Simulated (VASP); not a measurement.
# A VASP study of SiOF (BLYP): structure first, properties next, part 2 of 4

Aim: relax SiOF, then compute properties on the relaxed cell. The cell is invented: it takes the structure of a Materials Project entry for TiOF (space group 123 there), with some of its atoms replaced by other elements, volume scaled by an estimate. It may not be a known or stable phase.

VASP 6.6.1; BLYP; plane waves and PAW (Si, F, O); invented cell.

Still holding for the runs below: This run has no spin polarisation. Its electron count is odd, so without a moment it is a metal by construction. The k-mesh is coarse for a metal.

So far. Step 2 (Full relaxation (BLYP)): It ends with forces that vanish by symmetry and a pressure of 0.00 GPa. The relaxed cell has a = 2.910, c = 3.888 Å (conventional setting).

## 3. Second relaxation

The basis stayed that of the start cell while the cell moved. A rerun from the cell reached resets it; the error of the finite cutoff stays. The mesh changes with the cell too.

Input file INCAR:

```
SYSTEM = SiOF
PREC = Accurate
ENCUT = 520
EDIFF = 1E-06
NELM = 100
ISMEAR = 0
SIGMA = 0.05
LREAL = .FALSE.
ALGO = Normal
GGA = B5
ALDAX = 1
AGGAX = 1
AGGAC = 1
ALDAC = 0
LORBIT = 11
LWAVE = .FALSE.
LCHARG = .FALSE.
IBRION = 2
NSW = 60
ISIF = 3
EDIFFG = -0.01
```

Input file POSCAR:

```
SiOF
1.0
    2.9104364831      0.0000000000      0.0000000000
    0.0000000000      2.9104364831      0.0000000000
    0.0000000000      0.0000000000      3.8878562953
Si F O
1 1 1
Direct
    0.0000000000      0.0000000000      0.0000000000
    0.0000000000      0.0000000000      0.5000000000
    0.5000000000      0.5000000000      0.0000000000
```

Input file KPOINTS:

```
Automatic mesh
0
Gamma
8 8 6
0 0 0
```

PAW data sets: Si, F and O (PBE family, release 64).

Launch:

```
$ mpirun -np 1 vasp_std
```

What it wrote:

```text
[banner, memory and clock lines left out]
running    1 mpi-ranks, on    1 nodes
 distrk:  each k-point on    1 cores,    1 groups
 distr:  one band on    1 cores,    1 groups

 POSCAR found type information on POSCAR SiF O
 POSCAR found :  3 types and       3 ions
 [... a notice as in an earlier step ...]

 LDA part: xc-table for (Slater(with rela. corr.)+VWN5), standard interpolation
 POSCAR, INCAR and KPOINTS ok, starting setup
 FFT: planning ... GRIDC
 FFT: planning ... GRID_SOFT
 FFT: planning ... GRID
 WAVECAR not read
 entering main loop
       N       E                     dE             d eps       ncg     rms          rms(c)
DAV:   1     0.729514813310E+02    0.72951E+02   -0.91874E+03  1488   0.125E+03
DAV:   2    -0.144941282142E+02   -0.87446E+02   -0.80197E+02  1764   0.269E+02
DAV:   3    -0.179480099677E+02   -0.34539E+01   -0.34386E+01  1828   0.565E+01
DAV:   4    -0.179707660664E+02   -0.22756E-01   -0.22751E-01  1600   0.524E+00
DAV:   5    -0.179709698481E+02   -0.20378E-03   -0.20377E-03  1768   0.479E-01    0.894E+00
DAV:   6    -0.161242662820E+02    0.18467E+01   -0.71217E+00  1504   0.265E+01    0.388E+00
DAV:   7    -0.161027212739E+02    0.21545E-01   -0.28832E-01  1576   0.608E+00    0.199E+00
DAV:   8    -0.160992823948E+02    0.34389E-02   -0.29403E-02  1652   0.195E+00    0.660E-01
DAV:   9    -0.161007961636E+02   -0.15138E-02   -0.50404E-03  1692   0.810E-01    0.119E-01
DAV:  10    -0.161010266237E+02   -0.23046E-03   -0.82901E-04  1600   0.350E-01    0.623E-02
DAV:  11    -0.161009668431E+02    0.59781E-04   -0.17507E-04  1644   0.196E-01    0.183E-02
DAV:  12    -0.161009736452E+02   -0.68020E-05   -0.24183E-05  1572   0.511E-02    0.105E-02
DAV:  13    -0.161009735457E+02    0.99495E-07   -0.87749E-07  1032   0.982E-03
   1 F= -.16100974E+02 E0= -.16100498E+02  d E =-.161010E+02
 curvature:   0.00 expect dE= 0.000E+00 dE for cont linesearch  0.000E+00
 trial: gam= 0.00000 g(F)=  0.000E+00 g(S)=  0.758E-04 ort = 0.000E+00 (trialstep = 0.100E+01)
 search vector abs. value=  0.758E-04
 bond charge predicted
       N       E                     dE             d eps       ncg     rms          rms(c)
DAV:   1    -0.161010873526E+02   -0.11371E-03   -0.77287E-03  1440   0.964E-01    0.698E-02
DAV:   2    -0.161010319498E+02    0.55403E-04   -0.12724E-04  1664   0.146E-01    0.374E-02
DAV:   3    -0.161010094808E+02    0.22469E-04   -0.19572E-05  1504   0.527E-02    0.107E-02
DAV:   4    -0.161010074999E+02    0.19809E-05   -0.42450E-06  1416   0.220E-02    0.159E-03
DAV:   5    -0.161010074954E+02    0.44763E-08   -0.14875E-07   736   0.566E-03
   2 F= -.16101007E+02 E0= -.16100531E+02  d E =-.339498E-04
 trial-energy change:   -0.000034  1 .order   -0.000035   -0.000076    0.000005
 step:   0.9362(harm=  0.9362)  dis= 0.00000  next Energy=   -16.101009 (dE=-0.355E-04)
 reached required accuracy - stopping structural energy minimisation
```

The job ended after 25 s (1 MPI rank of Intel Xeon Platinum 8375C at 2.90GHz (Ice Lake), shared host; peak memory 0.15 GiB).

From OUTCAR (step 3):

```text
  LATTYP: Found a simple tetragonal cell.
 ALAT       =     2.9104364831
 C/A-ratio  =     1.3358327240

The static configuration has the point symmetry D_4h.

 Found     60 irreducible k-points:

   k-points           NKPTS =     60   k-points in BZ     NKDIM =     60   number of bands    NBANDS=     12

   dimension x,y,z NGX =    24 NGY =   24 NGZ =   30
   dimension x,y,z NGXF=    48 NGYF=   48 NGZF=   60

   ENCUT  =  520.0 eV  38.22 Ry    6.18 a.u.   5.41  5.41  7.23*2*pi/ulx,y,z

   NELECT =      17.0000    total number of electrons

 E-fermi :   6.8332

 k-point     1 :       0.0000    0.0000    0.0000
  band No.  band energies     occupation
    ...
      5       0.0535      2.00000
      6       1.7010      2.00000
      7       1.7010      2.00000
      8       2.6224      2.00000
      9       2.7887      2.00000
     10      12.1825      0.00000
     11      13.7253      0.00000
     12      14.6002      0.00000

 k-point     2 :       0.1250    0.0000    0.0000
  band No.  band energies     occupation
    ...
      5       0.1535      2.00000
      6       0.9653      2.00000
      7       1.6864      2.00000
      8       2.5682      2.00000
      9       4.0443      2.00000
     10      12.3724      0.00000
     11      14.0644      0.00000
     12      14.4795      0.00000

  Total        0.0047609      0.0047609     -0.0008521      0.0000000      0.0000000      0.0000000
  in kB        0.2316263      0.2316263     -0.0414549      0.0000000      0.0000000      0.0000000
  external PRESSURE =       0.1405992 kB  Pullay stress =       0.0000000 kB

  energy-cutoff  :      520.00
  volume of cell :       32.93
      direct lattice vectors                 reciprocal lattice vectors
     2.909089781  0.000000000 -0.000000000     0.343750133  0.000000000  0.000000000
     0.000000000  2.909089781 -0.000000000    -0.000000000  0.343750133 -0.000000000
    -0.000000000  0.000000000  3.891312845     0.000000000  0.000000000  0.256982679

 POSITION                                       TOTAL-FORCE (eV/Angst)
 -----------------------------------------------------------------------------------
      0.00000      0.00000      0.00000        -0.000000      0.000000      0.000000
     -0.00000      0.00000      1.94566        -0.000000      0.000000      0.000000
      1.45454      1.45454     -0.00000         0.000000     -0.000000      0.000000
 -----------------------------------------------------------------------------------
    total drift:                                0.000000     -0.000000     -0.000000

  FREE ENERGIE OF THE ION-ELECTRON SYSTEM (eV)
  ---------------------------------------------------
  free  energy   TOTEN  =       -16.1010074954 eV

  energy  without entropy=      -16.1000547999  energy(sigma->0) =      -16.10053115

 total charge
# of ion       s       p       d       tot
------------------------------------------
    1        0.851   0.501   0.000   1.351
    2        1.740   4.354   0.000   6.094
    3        1.580   3.410   0.000   4.989
--------------------------------------------------
tot          4.171   8.264   0.000  12.435

[... 2 parts as in an earlier step ...]

[... 7 further parts left out ...]
```

CONTCAR:

```
SiOF
   1.00000000000000
     2.9090897814619083    0.0000000000000000   -0.0000000000000000
     0.0000000000000000    2.9090897814619083   -0.0000000000000000
    -0.0000000000000000    0.0000000000000000    3.8913128445051623
  Si              F               O
     1     1     1
Direct
     0.0000000000000000    0.0000000000000000    0.0000000000000000
     0.0000000000000000    0.0000000000000000    0.5000000000000000
     0.5000000000000000    0.5000000000000000    0.0000000000000000
```

Little changed from the start: no atom moved by 0.005 Å and no cell edge by 0.1 %.

This step gave:

```
irreducible k-points            : 60
Fermi energy                    : 6.833 eV
pressure                        : 0.01406 GPa
SCF cycles over all ionic steps : 18
```

It ends with forces that vanish by symmetry and a pressure of 0.01 GPa. The volume moved by under 0.01 %, so the volume is settled.

## 4. Single point with fields (BLYP)

A single point on the relaxed cell gives a clean self-consistent state, with density, ELF and potential written out.

INCAR, as its differences from that of step 3:

```diff
@@ -16,6 +16,5 @@
 LWAVE = .FALSE.
-LCHARG = .FALSE.
-IBRION = 2
-NSW = 60
-ISIF = 3
-EDIFFG = -0.01
+LCHARG = .TRUE.
+ISIF = 2
+LELF = .TRUE.
+LVHAR = .TRUE.
```

Input file POSCAR:

```
SiOF
1.0
    2.9090897815      0.0000000000      0.0000000000
    0.0000000000      2.9090897815      0.0000000000
    0.0000000000      0.0000000000      3.8913128445
Si F O
1 1 1
Direct
    0.0000000000      0.0000000000      0.0000000000
    0.0000000000      0.0000000000      0.5000000000
    0.5000000000      0.5000000000      0.0000000000
```

KPOINTS is that of step 3.

Launch:

```
$ mpirun -np 1 vasp_std
```

What it wrote:

```text
[... set-up lines as in an earlier step ...]
 entering main loop
       N       E                     dE             d eps       ncg     rms          rms(c)
DAV:   1     0.721641542751E+02    0.72164E+02   -0.91489E+03  1472   0.125E+03
DAV:   2    -0.143014030364E+02   -0.86466E+02   -0.80941E+02  1804   0.267E+02
DAV:   3    -0.179452554555E+02   -0.36439E+01   -0.35885E+01  1824   0.574E+01
DAV:   4    -0.179705983831E+02   -0.25343E-01   -0.25335E-01  1624   0.550E+00
DAV:   5    -0.179708269624E+02   -0.22858E-03   -0.22857E-03  1756   0.499E-01    0.894E+00
DAV:   6    -0.161240140577E+02    0.18468E+01   -0.71210E+00  1504   0.265E+01    0.387E+00
DAV:   7    -0.161027077208E+02    0.21306E-01   -0.28807E-01  1572   0.608E+00    0.199E+00
DAV:   8    -0.160992750421E+02    0.34327E-02   -0.29511E-02  1656   0.195E+00    0.659E-01
DAV:   9    -0.161007882733E+02   -0.15132E-02   -0.50015E-03  1672   0.807E-01    0.119E-01
DAV:  10    -0.161010187146E+02   -0.23044E-03   -0.83778E-04  1608   0.351E-01    0.623E-02
DAV:  11    -0.161009581411E+02    0.60573E-04   -0.17348E-04  1624   0.194E-01    0.184E-02
DAV:  12    -0.161009646935E+02   -0.65524E-05   -0.24671E-05  1576   0.516E-02    0.105E-02
DAV:  13    -0.161009645987E+02    0.94779E-07   -0.83642E-07  1068   0.961E-03
   1 F= -.16100965E+02 E0= -.16100488E+02  d E =-.952457E-03
```

Run time: 21 s. Hardware: 1 MPI rank; peak memory 0.15 GiB.

From OUTCAR (step 4):

```text
  LATTYP: Found a simple tetragonal cell.
 ALAT       =     2.9090897815
 C/A-ratio  =     1.3376393088

The static configuration has the point symmetry D_4h.

 Found     60 irreducible k-points:

   ENCUT  =  520.0 eV  38.22 Ry    6.18 a.u.   5.41  5.41  7.24*2*pi/ulx,y,z

   NELECT =      17.0000    total number of electrons

 E-fermi :   6.8329

 k-point     1 :       0.0000    0.0000    0.0000
  band No.  band energies     occupation
    ...
      5       0.0535      2.00000
      6       1.7013      2.00000
      7       1.7013      2.00000
      8       2.6222      2.00000
      9       2.7883      2.00000
     10      12.1822      0.00000
     11      13.7255      0.00000
     12      14.6000      0.00000

 k-point     2 :       0.1250    0.0000    0.0000
  band No.  band energies     occupation
    ...
      5       0.1536      2.00000
      6       0.9659      2.00000
      7       1.6867      2.00000
      8       2.5680      2.00000
      9       4.0439      2.00000
     10      12.3720      0.00000
     11      14.0646      0.00000
     12      14.4793      0.00000

  Total       -0.0009468     -0.0009468     -0.0025697      0.0000000     -0.0000000      0.0000000
  in kB       -0.0460640     -0.0460640     -0.1250229      0.0000000     -0.0000000      0.0000000
  external PRESSURE =      -0.0723836 kB  Pullay stress =       0.0000000 kB

  energy-cutoff  :      520.00
  volume of cell :       32.93
      direct lattice vectors                 reciprocal lattice vectors
     2.909089782  0.000000000  0.000000000     0.343750133  0.000000000  0.000000000
     0.000000000  2.909089782  0.000000000     0.000000000  0.343750133  0.000000000
     0.000000000  0.000000000  3.891312844     0.000000000  0.000000000  0.256982679

 POSITION                                       TOTAL-FORCE (eV/Angst)
 -----------------------------------------------------------------------------------
      0.00000      0.00000      0.00000         0.000000      0.000000      0.000000
      0.00000      0.00000      1.94566         0.000000      0.000000      0.000000
      1.45454      1.45454      0.00000         0.000000      0.000000      0.000000
 -----------------------------------------------------------------------------------
    total drift:                                0.000000     -0.000000     -0.000000

  FREE ENERGIE OF THE ION-ELECTRON SYSTEM (eV)
  ---------------------------------------------------
  free  energy   TOTEN  =       -16.1009645987 eV

  energy  without entropy=      -16.1000121420  energy(sigma->0) =      -16.10048837

[... 5 parts as in an earlier step ...]

[... 6 further parts left out ...]
```

This step gave:

| Quantity | Value |
| --- | --- |
| SCF cycles | 13 |
| pressure | -0.007238 GPa |

Valence electrons inside each PAW sphere by angular momentum. Sphere charges, by row:

```tsv
atom	s (e)	p (e)	d (e)	tot (e)
Si1	0.851	0.501	0	1.351
F2	1.74	4.354	0	6.094
O3	1.58	3.41	0	4.989
```

Electrostatic potential energy in the ac plane at fractional y = 0.000, with atoms of Si and F within 0.2 Å of it. With pseudopotentials it is smooth inside the atoms' cores, unlike the true potential.

Values in eV, 18 rows by 15 columns, each cell a mean:
```
-87 -86 -78 -49 -21  -9  -5  -2  -2  -5  -9 -21 -49 -78 -86
-80 -74 -56 -33 -14  -8  -4  -2  -2  -4  -8 -14 -33 -56 -74
-46 -42 -30 -16  -9  -5  -2  -1  -1  -2  -5  -9 -16 -30 -42
-18 -16 -12  -8  -5  -2  -1   0   0  -1  -2  -5  -8 -12 -16
 -9  -8  -6  -4  -2   0   1   1   1   1   0  -2  -4  -6  -8
-16 -13  -6  -2   0   1   2   2   2   2   1   0  -2  -6 -13
-44 -38 -20  -4   0   2   3   3   3   3   2   0  -4 -20 -38
-58 -56 -41 -12   1   2   3   3   3   3   2   1 -12 -41 -56
-56 -58 -50 -18   0   2   3   3   3   3   2   0 -18 -50 -58
-58 -57 -43 -13   1   2   3   3   3   3   2   1 -13 -43 -57
-47 -41 -22  -4   0   2   3   3   3   3   2   0  -4 -22 -41
-18 -14  -6  -2   0   1   2   2   2   2   1   0  -2  -6 -14
 -8  -7  -6  -4  -1   0   1   1   1   1   0  -1  -4  -6  -7
-17 -15 -11  -8  -5  -2   0   0   0   0  -2  -5  -8 -11 -15
-43 -39 -27 -15  -8  -5  -2  -1  -1  -2  -5  -8 -15 -27 -39
-77 -71 -54 -31 -13  -7  -4  -2  -2  -4  -7 -13 -31 -54 -71
-87 -85 -76 -48 -20  -9  -5  -2  -2  -5  -9 -20 -48 -76 -85
-87 -87 -86 -55 -24 -10  -5  -3  -3  -5 -10 -24 -55 -86 -87
```
Columns run along a (2.9 Å; values clipped at the 3rd and 97th percentile), rows up along c (3.9 Å). Atoms in or near the plane, at fractional coordinates: Si at (0.00, 0.00), F at (0.00, 0.50).

ELF in the ac plane at fractional y = 0.000, with atoms of Si and F within 0.2 Å of it. It is the smooth field of the valence electrons, not physical close to the nuclei.

Ten even steps from '_' (0.01) to '@' (0.84):
```
====++****==::....::==****++==
++++++**++==::....::==++**++++
##****++==::..____..::==++****
##**++==::..________..::==++**
++++==::..____________..::==++
####**==::____________::==**##
@@@@%%##==..________..==##%%@@
%%@@@@@@##==________==##@@@@@@
**%%@@@@%%++..____..++%%@@@@%%
++##@@@@@@**..____..**@@@@@@##
**%%@@@@%%++..____..++%%@@@@%%
%%@@@@@@##==________==##@@@@@@
@@@@%%##==..________..==##%%@@
####**==::____________::==**##
++++==::..____________..::==++
##**++==::..________..::==++**
##****++==::..____..::==++****
++++++**++==::....::==++**++++
====++****==::....::==****++==
====++****++::....::++****++==
```
Columns run along a (2.9 Å), rows up along c (3.9 Å). Atoms in or near the plane, at fractional coordinates: Si at (0.00, 0.00), F at (0.00, 0.50).

Valence density in the ac plane at fractional y = 0.000, with atoms of Si and F within 0.2 Å of it. It is the smooth field of the valence electrons, not physical close to the nuclei.

Ten steps, logarithmic in the rise over the least value, from '_' (0 e/Å³) to '@' (14 e/Å³):
```
__..::----::::::::::::----::..
::::::--::::::::::::::::--::::
--------::::::::::::::::------
------::::::::....::::::::----
------::::::........::::::----
====----::::........::::----==
**++++--::::........::::--++++
%%##**==--::........::--==**##
@@@@##++==::::....::::==++##@@
@@@@%%**==::::....::::==**%%@@
@@@@##++==::::....::::==++##@@
%%##**==--::........::--==**##
**++++--::::........::::--++++
====----::::........::::----==
------::::::........::::::----
------::::::::....::::::::----
--------::::::::::::::::------
::::::--::::::::::::::::--::::
__..::----::::::::::::----::..
__..::----::::::::::::----::..
```
Columns run along a (2.9 Å), rows up along c (3.9 Å). Atoms in or near the plane, at fractional coordinates: Si at (0.00, 0.00), F at (0.00, 0.50).

In this run the pressure is -0.01 GPa, small enough to go on.

(Part 2 of 4 ends here.)

[Lines on the potential files, build, host, timing and source positions are cut from VASP's logs without a mark.]

[Logs are printed without paths, hosts, clocks, repeated set-up lines and the standing remarks that a program may print on its own settings, such as how far it seeks lower states.]

[Hosts, paths, dates, database ids (printed as entryN), source tags and the programs' standing remarks are cut or masked in the printed files.]

[A measured line is paired with the nearest computed mode of its activity, which favours agreement.]

[In band tables of VASP the shares of atoms and orbitals are scaled to a sum of 1 inside the atoms' spheres.]
